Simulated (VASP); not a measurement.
Energy against volume of K2S (antifluorite). All values below come from optB88-vdW, VASP's PBE PAW potentials (set 64) (plane waves; VASP). Settings: 520 eV cut-off, 5×5×5 Γ-centred mesh, Gaussian smearing of 0.050 eV, potentials K_sv S.

| V (Å³/atom) | E (eV/atom) |
|---|---|
| 32.362 | -1.24826 |
| 33.363 | -1.25043 |
| 34.364 | -1.24872 |
| 35.365 | -1.24368 |

**Question.** Fit these four points and predict the energy of the run at 31.361 Å³/atom.

**Answer.** A cubic in V^(−2/3), the third-order Birch-Murnaghan form, passes through the four points with V0 = 33.40 Å³/atom and B0 = 21 GPa, and gives -1.2416 eV/atom there. The run gave -1.2415 eV/atom, +0.0 meV/atom from the fit; all five points give B0 = 21 GPa.

The compound is K2S in the antifluorite structure. It was relaxed first.
